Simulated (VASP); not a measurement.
Computed with PBE GGA, VASP's PBE PAW potentials (set 64) (plane waves; VASP 6.6.1).

VASP input:

### KPOINTS
```
Automatic mesh
0
Gamma
1 1 1
0 0 0
```

INCAR:
```
ALGO=Fast
EDIFF=1E-5
EDIFFG=-0.03
ENCUT=400
GGA=PE
IBRION=2
ISIF=2
ISMEAR=0
ISPIN=2
ISYM=0
LASPH=T
LCHARG=F
LMAXMIX=4
LORBIT=10
LREAL=Auto
LWAVE=F
MAGMOM=71*0.0423
NELECT=641.0
NELM=100
NELMIN=4
NSW=60
NUPDOWN=3
PREC=Normal
SIGMA=0.05
SYSTEM=Zn36O35
```

### POSCAR
```
Zn36O35
1
    4.9323206900    -8.5430313936     0.0000000000
    4.9323206900     8.5430313936     0.0000000000
    0.0000000000     0.0000000000    10.5847753959
Zn O
36 35
Direct
  0.2222220000   0.1111110000   0.2500000000
  0.1111110000   0.2222220000   0.0000000000
  0.2222220000   0.1111110000   0.7500000000
  0.1111110000   0.2222220000   0.5000000000
  0.2222220000   0.4444440000   0.2500000000
  0.1111110000   0.5555560000   0.0000000000
  0.2222220000   0.4444440000   0.7500000000
  0.1111110000   0.5555560000   0.5000000000
  0.2222220000   0.7777780000   0.2500000000
  0.1111110000   0.8888890000   0.0000000000
  0.2222220000   0.7777780000   0.7500000000
  0.1111110000   0.8888890000   0.5000000000
  0.5555560000   0.1111110000   0.2500000000
  0.4444440000   0.2222220000   0.0000000000
  0.5555560000   0.1111110000   0.7500000000
  0.4422210000   0.2200640000   0.4968840000
  0.5546040000   0.4385200000   0.2463620000
  0.4444440000   0.5555560000   0.0000000000
  0.5555560000   0.4444440000   0.7500000000
  0.4396450000   0.5502230000   0.5034520000
  0.5555560000   0.7777780000   0.2500000000
  0.4444440000   0.8888890000   0.0000000000
  0.5555560000   0.7777780000   0.7500000000
  0.4444440000   0.8888890000   0.5000000000
  0.8888890000   0.1111110000   0.2500000000
  0.7777780000   0.2222220000   0.0000000000
  0.8888890000   0.1111110000   0.7500000000
  0.7777780000   0.2222220000   0.5000000000
  0.8888890000   0.4444440000   0.2500000000
  0.7777780000   0.5555560000   0.0000000000
  0.8888890000   0.4444440000   0.7500000000
  0.7760680000   0.5537430000   0.5038050000
  0.8888890000   0.7777780000   0.2500000000
  0.7777780000   0.8888890000   0.0000000000
  0.8888890000   0.7777780000   0.7500000000
  0.7777780000   0.8888890000   0.5000000000
  0.2222220000   0.1111110000   0.4410000000
  0.1111110000   0.2222220000   0.1910000000
  0.2222220000   0.1111110000   0.9410000000
  0.1111110000   0.2222220000   0.6910000000
  0.2222220000   0.4444440000   0.4410000000
  0.1111110000   0.5555560000   0.1910000000
  0.2222220000   0.4444440000   0.9410000000
  0.1111110000   0.5555560000   0.6910000000
  0.2222220000   0.7777780000   0.4410000000
  0.1111110000   0.8888890000   0.1910000000
  0.2222220000   0.7777780000   0.9410000000
  0.1111110000   0.8888890000   0.6910000000
  0.5555560000   0.1111110000   0.4410000000
  0.4444440000   0.2222220000   0.1910000000
  0.5555560000   0.1111110000   0.9410000000
  0.4444440000   0.2222220000   0.6910000000
  0.4444440000   0.5555560000   0.1910000000
  0.5555560000   0.4444440000   0.9410000000
  0.4444440000   0.5555560000   0.6910000000
  0.5555560000   0.7777780000   0.4410000000
  0.4444440000   0.8888890000   0.1910000000
  0.5555560000   0.7777780000   0.9410000000
  0.4444440000   0.8888890000   0.6910000000
  0.8888890000   0.1111110000   0.4410000000
  0.7777780000   0.2222220000   0.1910000000
  0.8888890000   0.1111110000   0.9410000000
  0.7777780000   0.2222220000   0.6910000000
  0.8888890000   0.4444440000   0.4410000000
  0.7777780000   0.5555560000   0.1910000000
  0.8888890000   0.4444440000   0.9410000000
  0.7777780000   0.5555560000   0.6910000000
  0.8888890000   0.7777780000   0.4410000000
  0.7777780000   0.8888890000   0.1910000000
  0.8888890000   0.7777780000   0.9410000000
  0.7777780000   0.8888890000   0.6910000000
```

POTCAR, in this order: Zn O (PBE.64 set). Program: vasp_gam.

Output of the run:

**OSZICAR**
```
...
RMM:  16    -0.311522933251E+03   -0.98527E-05   -0.71278E-05  1100   0.135E-02
   1 F= -.31152293E+03 E0= -.31150642E+03  d E =-.311523E+03  mag=     3.0000
       N       E                     dE             d eps       ncg     rms          rms(c)
DAV:   1    -0.311538306638E+03   -0.15383E-01   -0.66485E+01  1712   0.153E+01    0.166E+00
RMM:   2    -0.311688222525E+03   -0.14992E+00   -0.16594E+00  1544   0.260E+00    0.133E+00
RMM:   3    -0.311694873552E+03   -0.66510E-02   -0.18471E-01  1544   0.916E-01    0.668E-01
RMM:   4    -0.311693141190E+03    0.17324E-02   -0.23274E-02  1617   0.348E-01    0.531E-01
RMM:   5    -0.311692083546E+03    0.10576E-02   -0.68845E-03  1544   0.167E-01    0.168E-01
RMM:   6    -0.311692229023E+03   -0.14548E-03   -0.19047E-03  1548   0.789E-02    0.111E-01
RMM:   7    -0.311692176687E+03    0.52336E-04   -0.45013E-04  1578   0.423E-02    0.386E-02
RMM:   8    -0.311692185534E+03   -0.88470E-05   -0.13709E-04  1446   0.187E-02    0.213E-02
RMM:   9    -0.311692184787E+03    0.74670E-06   -0.27351E-05  1029   0.883E-03
   2 F= -.31169218E+03 E0= -.31167803E+03  d E =-.169252E+00  mag=     3.0000
       N       E                     dE             d eps       ncg     rms          rms(c)
DAV:   1    -0.311692325336E+03   -0.13980E-03   -0.37268E+00  1728   0.362E+00    0.399E-01
RMM:   2    -0.311700280546E+03   -0.79552E-02   -0.90903E-02  1544   0.611E-01    0.328E-01
RMM:   3    -0.311700518104E+03   -0.23756E-03   -0.98584E-03  1544   0.212E-01    0.165E-01
RMM:   4    -0.311700376493E+03    0.14161E-03   -0.12083E-03  1606   0.751E-02    0.123E-01
RMM:   5    -0.311700316055E+03    0.60437E-04   -0.38616E-04  1527   0.374E-02    0.329E-02
RMM:   6    -0.311700322368E+03   -0.63127E-05   -0.81989E-05  1296   0.175E-02
   3 F= -.31170032E+03 E0= -.31168616E+03  d E =-.177389E+00  mag=     3.0000
       N       E                     dE             d eps       ncg     rms          rms(c)
DAV:   1    -0.311700191209E+03    0.12485E-03   -0.10325E-01  1720   0.606E-01    0.728E-02
RMM:   2    -0.311700428725E+03   -0.23752E-03   -0.26847E-03  1544   0.104E-01    0.596E-02
RMM:   3    -0.311700437658E+03   -0.89324E-05   -0.29648E-04  1508   0.366E-02    0.301E-02
RMM:   4    -0.311700434368E+03    0.32899E-05   -0.37041E-05  1142   0.134E-02
   4 F= -.31170043E+03 E0= -.31168627E+03  d E =-.177501E+00  mag=     3.0000
       N       E                     dE             d eps       ncg     rms          rms(c)
DAV:   1    -0.311705167457E+03   -0.47298E-02   -0.67503E+00  1616   0.485E+00    0.452E-01
RMM:   2    -0.311716706059E+03   -0.11539E-01   -0.12411E-01  1544   0.755E-01    0.335E-01
RMM:   3    -0.311717416474E+03   -0.71042E-03   -0.15344E-02  1544   0.274E-01    0.164E-01
RMM:   4    -0.311717391417E+03    0.25057E-04   -0.20951E-03  1583   0.111E-01    0.135E-01
RMM:   5    -0.311717330023E+03    0.61394E-04   -0.52542E-04  1544   0.520E-02    0.494E-02
RMM:   6    -0.311717342202E+03   -0.12179E-04   -0.15478E-04  1450   0.214E-02    0.264E-02
RMM:   7    -0.311717340861E+03    0.13411E-05   -0.27514E-05  1029   0.843E-03
   5 F= -.31171734E+03 E0= -.31170315E+03  d E =-.169065E-01  mag=     3.0000
       N       E                     dE             d eps       ncg     rms          rms(c)
DAV:   1    -0.311714895942E+03    0.24463E-02   -0.34002E+00  1616   0.344E+00    0.319E-01
RMM:   2    -0.311720794118E+03   -0.58982E-02   -0.63317E-02  1544   0.539E-01    0.239E-01
RMM:   3    -0.311721157435E+03   -0.36332E-03   -0.78355E-03  1544   0.195E-01    0.119E-01
RMM:   4    -0.311721141636E+03    0.15799E-04   -0.10708E-03  1582   0.792E-02    0.977E-02
RMM:   5    -0.311721109237E+03    0.32398E-04   -0.27294E-04  1530   0.374E-02    0.359E-02
RMM:   6    -0.311721116004E+03   -0.67662E-05   -0.81088E-05  1351   0.154E-02
   6 F= -.31172112E+03 E0= -.31170689E+03  d E =-.206816E-01  mag=     3.0000
       N       E                     dE             d eps       ncg     rms          rms(c)
DAV:   1    -0.311722751794E+03   -0.16426E-02   -0.34554E+00  1600   0.338E+00    0.276E-01
RMM:   2    -0.311728010204E+03   -0.52584E-02   -0.56411E-02  1544   0.480E-01    0.169E-01
RMM:   3    -0.311728327843E+03   -0.31764E-03   -0.70834E-03  1544   0.178E-01    0.957E-02
RMM:   4    -0.311728312106E+03    0.15737E-04   -0.85295E-04  1547   0.698E-02    0.698E-02
RMM:   5    -0.311728279414E+03    0.32692E-04   -0.20619E-04  1467   0.331E-02    0.284E-02
RMM:   6    -0.311728283674E+03   -0.42597E-05   -0.70393E-05  1298   0.147E-02
   7 F= -.31172828E+03 E0= -.31171407E+03  d E =-.716767E-02  mag=     3.0000
       N       E                     dE             d eps       ncg     rms          rms(c)
DAV:   1    -0.311697899101E+03    0.30380E-01   -0.19122E+01  1544   0.795E+00    0.662E-01
RMM:   2    -0.311727207133E+03   -0.29308E-01   -0.31507E-01  1544   0.113E+00    0.399E-01
RMM:   3    -0.311729001503E+03   -0.17944E-02   -0.39675E-02  1544   0.424E-01    0.228E-01
RMM:   4    -0.311728923262E+03    0.78240E-04   -0.48202E-03  1560   0.167E-01    0.163E-01
RMM:   5    -0.311728743441E+03    0.17982E-03   -0.11587E-03  1544   0.783E-02    0.654E-02
RMM:   6    -0.311728765977E+03   -0.22536E-04   -0.38314E-04  1521   0.349E-02    0.335E-02
RMM:   7    -0.311728763200E+03    0.27770E-05   -0.53032E-05  1123   0.142E-02
   8 F= -.31172876E+03 E0= -.31171456E+03  d E =-.764720E-02  mag=     3.0000
       N       E                     dE             d eps       ncg     rms          rms(c)
DAV:   1    -0.311724567669E+03    0.41983E-02   -0.44110E+00  1592   0.382E+00    0.309E-01
RMM:   2    -0.311731080436E+03   -0.65128E-02   -0.70060E-02  1544   0.530E-01    0.193E-01
RMM:   3    -0.311731469470E+03   -0.38903E-03   -0.86975E-03  1544   0.195E-01    0.105E-01
RMM:   4    -0.311731443798E+03    0.25672E-04   -0.99982E-04  1548   0.752E-02    0.785E-02
RMM:   5    -0.311731401006E+03    0.42792E-04   -0.24645E-04  1486   0.364E-02    0.321E-02
RMM:   6    -0.311731404702E+03   -0.36959E-05   -0.85146E-05  1340   0.163E-02
   9 F= -.31173140E+03 E0= -.31171720E+03  d E =-.102887E-01  mag=     3.0000
       N       E                     dE             d eps       ncg     rms          rms(c)
DAV:   1    -0.311732013237E+03   -0.61223E-03   -0.42728E+00  1616   0.368E+00    0.244E-01
RMM:   2    -0.311735102274E+03   -0.30890E-02   -0.34430E-02  1544   0.421E-01    0.206E-01
RMM:   3    -0.311735280729E+03   -0.17846E-03   -0.44214E-03  1544   0.150E-01    0.108E-01
RMM:   4    -0.311735240202E+03    0.40528E-04   -0.63960E-04  1546   0.626E-02    0.804E-02
RMM:   5    -0.311735215988E+03    0.24213E-04   -0.19090E-04  1514   0.306E-02    0.231E-02
RMM:   6    -0.311735219430E+03   -0.34419E-05   -0.44976E-05  1179   0.119E-02
  10 F= -.31173522E+03 E0= -.31172101E+03  d E =-.381473E-02  mag=     3.0000
       N       E                     dE             d eps       ncg     rms          rms(c)
DAV:   1    -0.311735191099E+03    0.24889E-04   -0.16306E-01  1696   0.720E-01    0.515E-02
RMM:   2    -0.311735315695E+03   -0.12460E-03   -0.13676E-03  1544   0.838E-02    0.417E-02
RMM:   3    -0.311735324261E+03   -0.85661E-05   -0.17952E-04  1489   0.301E-02    0.206E-02
RMM:   4    -0.311735323847E+03    0.41405E-06   -0.27468E-05   997   0.129E-02
  11 F= -.31173532E+03 E0= -.31172112E+03  d E =-.391914E-02  mag=     3.0000
       N       E                     dE             d eps       ncg     rms          rms(c)
DAV:   1    -0.311735021550E+03    0.30271E-03   -0.67512E-01  1616   0.157E+00    0.135E-01
RMM:   2    -0.311736062588E+03   -0.10410E-02   -0.11370E-02  1544   0.227E-01    0.954E-02
RMM:   3    -0.311736119877E+03   -0.57289E-04   -0.13826E-03  1544   0.818E-02    0.498E-02
RMM:   4    -0.311736112618E+03    0.72592E-05   -0.16934E-04  1508   0.315E-02    0.354E-02
RMM:   5    -0.311736106871E+03    0.57470E-05   -0.46289E-05  1253   0.161E-02
  12 F= -.31173611E+03 E0= -.31172189E+03  d E =-.783024E-03  mag=     3.0000
```

File OUTCAR:
```
------------------------ aborting loop because EDIFF is reached ----------------------------------------
  FORCE on cell =-STRESS in cart. coord.  units (eV):
  Direction    XX          YY          ZZ          XY          YZ          ZX
  --------------------------------------------------------------------------------------
  Total      -27.0231720    -26.4611871    -28.3300463     -0.0091805      0.0254763      0.0046810
  in kB      -48.5368912    -47.5274983    -50.8841959     -0.0164893      0.0457585      0.0084076
  external PRESSURE =     -48.9828618 kB  Pullay stress =       0.0000000 kB
  volume of cell :      892.02
      direct lattice vectors                 reciprocal lattice vectors
     4.932320690 -8.543031394  0.000000000     0.101372160 -0.058527234  0.000000000
     4.932320690  8.543031394  0.000000000     0.101372160  0.058527234  0.000000000
     0.000000000  0.000000000 10.584775396     0.000000000  0.000000000  0.094475316
  FREE ENERGIE OF THE ION-ELECTRON SYSTEM (eV)
  ---------------------------------------------------
  free  energy   TOTEN  =      -311.7361068711 eV

  energy  without entropy=     -311.7076795950  energy(sigma->0) =     -311.72189323

 total charge

# of ion       s       p       d       tot
------------------------------------------
    1        0.445   0.452   9.885  10.783
    2        0.447   0.450   9.881  10.777
    3        0.445   0.447   9.882  10.774
    4        0.444   0.450   9.886  10.780
    5        0.446   0.452   9.885  10.783
    6        0.447   0.450   9.881  10.778
    7        0.445   0.448   9.882  10.775
    8        0.444   0.446   9.882  10.772
    9        0.447   0.451   9.884  10.782
   10        0.447   0.450   9.881  10.777
   11        0.446   0.449   9.882  10.776
   12        0.443   0.446   9.882  10.772
   13        0.446   0.452   9.885  10.783
   14        0.446   0.449   9.881  10.776
   15        0.445   0.448   9.882  10.775
   16        0.474   0.420   9.851  10.745
   17        0.473   0.430   9.855  10.757
   18        0.446   0.449   9.881  10.776
   19        0.443   0.449   9.886  10.778
   20        0.475   0.421   9.851  10.747
   21        0.446   0.452   9.885  10.783
   22        0.447   0.450   9.881  10.777
   23        0.445   0.448   9.882  10.775
   24        0.444   0.447   9.882  10.773
   25        0.447   0.452   9.883  10.782
   26        0.447   0.450   9.881  10.778
   27        0.446   0.450   9.882  10.778
   28        0.444   0.450   9.887  10.781
   29        0.446   0.452   9.885  10.783
   30        0.446   0.449   9.881  10.776
   31        0.445   0.448   9.882  10.775
   32        0.474   0.421   9.851  10.746
   33        0.446   0.452   9.885  10.783
   34        0.447   0.450   9.881  10.778
   35        0.445   0.448   9.882  10.775
   36        0.444   0.450   9.887  10.780
   37        1.577   3.445   0.000   5.023
   38        1.577   3.450   0.000   5.027
   39        1.577   3.446   0.000   5.024
   40        1.577   3.449   0.000   5.026
   41        1.577   3.445   0.000   5.023
   42        1.576   3.450   0.000   5.027
   43        1.577   3.446   0.000   5.024
   44        1.577   3.448   0.000   5.025
   45        1.576   3.450   0.000   5.026
   46        1.576   3.450   0.000   5.026
   47        1.578   3.445   0.000   5.023
   48        1.577   3.448   0.000   5.025
   49        1.577   3.445   0.000   5.023
   50        1.577   3.447   0.000   5.024
   51        1.577   3.446   0.000   5.024
   52        1.576   3.446   0.000   5.022
   53        1.577   3.447   0.000   5.024
   54        1.577   3.446   0.000   5.024
   55        1.576   3.446   0.000   5.023
   56        1.577   3.446   0.000   5.023
   57        1.576   3.450   0.000   5.026
   58        1.577   3.446   0.000   5.024
   59        1.577   3.448   0.000   5.025
   60        1.575   3.452   0.000   5.028
   61        1.577   3.450   0.000   5.027
   62        1.578   3.446   0.000   5.024
   63        1.577   3.449   0.000   5.026
   64        1.577   3.445   0.000   5.023
   65        1.577   3.447   0.000   5.024
   66        1.577   3.446   0.000   5.024
   67        1.576   3.446   0.000   5.023
   68        1.577   3.445   0.000   5.023
   69        1.577   3.451   0.000   5.027
   70        1.577   3.446   0.000   5.024
   71        1.577   3.449   0.000   5.026
--------------------------------------------------
tot         71.342 136.743 355.662 563.747

 magnetization (x)

# of ion       s       p       d       tot
------------------------------------------
    1        0.008   0.000   0.007   0.016
    2        0.010   0.000   0.011   0.022
    3        0.009   0.000   0.008   0.017
    4        0.008  -0.000   0.005   0.012
    5        0.008   0.000   0.008   0.016
    6        0.010   0.000   0.011   0.021
    7        0.009   0.000   0.008   0.017
    8        0.010   0.002   0.004   0.015
    9        0.011   0.001   0.008   0.020
   10        0.010   0.000   0.011   0.021
...
```
(Selected blocks of OUTCAR.)

**CONTCAR**
```
Zn36O35
   1.00000000000000
     4.9323206900000001   -8.5430313935999997    0.0000000000000000
     4.9323206900000001    8.5430313935999997    0.0000000000000000
     0.0000000000000000    0.0000000000000000   10.5847753958999995
  Zn              O
    36    35
Direct
     0.2203238072065777    0.1100624856660058    0.2495768141910469
     0.1107989358595390    0.2220273142293319    0.0003637620196148
     0.2214377068596646    0.1107749234755238    0.7509688402493551
     0.1093584020604609    0.2211399962910554    0.5016281965254077
     0.2205329437486536    0.4432708707660638    0.2497825617453716
     0.1112331220546700    0.5558238172981014    0.0006230076415183
     0.2211411987595313    0.4438551369510103    0.7514493656190377
     0.1111164328712929    0.5558586993522903    0.5009744951679386
     0.2222199338277419    0.7777458475306728    0.2506552327419232
     0.1111372013790528    0.8887294831109127    0.0004553778243044
     0.2222052201957648    0.7777680310301823    0.7507692021603667
     0.1110367674206713    0.8884724659972294    0.5009279019897386
     0.5564759056520124    0.1098872349761982    0.2496195463376950
     0.4439799668992898    0.2212155401119564    0.0005431887475796
     0.5559771195196318    0.1107308594829458    0.7509900236804206
     0.4396990314637185    0.2127770686222253    0.5022353512793825
     0.5553860126654026    0.4437917124986969    0.2412283516375265
     0.4442198268233339    0.5557761519670310    0.0008059995051751
     0.5553105414765358    0.4441047780814816    0.7522603067150148
     0.4390190861224099    0.5597936849646535    0.5030667259546748
     0.5564139383932624    0.7788644996728229    0.2500290156786386
     0.4442615547242276    0.8886838629610095    0.0004938170823037
     0.5559589892683093    0.7784886786738899    0.7512975722226505
     0.4438641104858543    0.8884096011137688    0.5009771879601472
     0.8887524200146421    0.1109239044080639    0.2501961853949259
     0.7778356778406971    0.2220402759976989    0.0004484836054427
     0.8888186102589276    0.1110069580424991    0.7509426895271240
     0.7781858706009980    0.2212729400599360    0.5017297001999493
     0.8896197481790258    0.4434098678991166    0.2498537936465718
     0.7783692565640866    0.5558042411237452    0.0006337972586307
     0.8892749778986631    0.4439289860651732    0.7513116226190658
     0.7869140819461701    0.5598146269681942    0.5029939625371583
     0.8892516489165810    0.7789989251165741    0.2499160382939175
     0.7778418319815577    0.8890859027812790    0.0007141052709148
     0.8891676217240403    0.7785562271489079    0.7512777889930580
     0.7780109147493377    0.8896586900922190    0.5018214658349969
     0.2229150610825159    0.1122514593278930    0.4396377472330882
     0.1109389817687979    0.2220367487155143    0.1899559059448470
     0.2228353380426421    0.1113357289522784    0.9403383301703384
     0.1112466363153378    0.2223350411047633    0.6904108904186013
     0.2226999202643340    0.4436552653349609    0.4397812201983130
     0.1111353058289922    0.5554709803467480    0.1904228343359191
     0.2229577268159001    0.4448717692540474    0.9407253235706287
     0.1109362254531898    0.5553085819185700    0.6899418201679502
     0.2220911555400454    0.7776515750664295    0.4400367146774286
     0.1106957996689372    0.8884508026955545    0.1903132028434734
     0.2222464390482819    0.7777768533307355    0.9401682189675209
     0.1108485139046706    0.8888790362841994    0.6898995260681972
     0.5558672560536136    0.1120772882381721    0.4396351334119758
     0.4447281584945008    0.2225722257839399    0.1928693876923809
     0.5551711688942992    0.1112472561635479    0.9403358866355095
     0.4450429944481555    0.2233935993322345    0.6883013274544635
     0.4448532537075007    0.5546356631554784    0.1930731188825316
     0.5554554181273141    0.4441728767292895    0.9420556393201298
     0.4448811063915499    0.5547150043682801    0.6890225943187608
     0.5554987625504798    0.7761687798652375    0.4400233371596563
     0.4444559135661663    0.8883569309248722    0.1903269419877036
     0.5551683539999174    0.7769421832764046    0.9405817559726675
     0.4446518377883661    0.8888691333451225    0.6899065648511591
     0.8884312722239445    0.1105801872799052    0.4396965302636339
     0.7777439619720385    0.2221298464616072    0.1900074559277816
     0.8887920316706610    0.1109755569706017    0.9402925653807724
     0.7776641841813218    0.2223378416094891    0.6904690206311346
     0.8872927295666397    0.4437631558704874    0.4398683538136269
     0.7767234039153772    0.5547659827508207    0.1929365468164787
     0.8886360772102749    0.4448001588050083    0.9406165204152372
     0.7763041693700182    0.5547492885713781    0.6890372066995766
     0.8871197132927987    0.7762881271083802    0.4399353934863913
     0.7776177482141982    0.8886653727784877    0.1902018917491021
     0.8884532138635562    0.7770299862330925    0.9405899613329919
     0.7775097503513319    0.8885134215179971    0.6905266533415296
```

At this cut-off the stress carries a Pulay error, which pulls relaxed volumes low. The cell is charged, with a uniform compensating background. The supercell is sampled at Γ alone, which is coarse: total energies, pressure and levels can be off, energies of defects by several tenths of an eV.

The cell is a supercell with a defect, built from ZnO (wurtzite): vac_O, charge +1. NUPDOWN holds the total moment at 3 μB, which is an excited high-spin state: the highest filled spin-up level (2.38 eV) lies above the lowest empty spin-down level (0.79 eV). The energy and relaxed geometry are those of this state, not of the ground state with one unpaired electron.
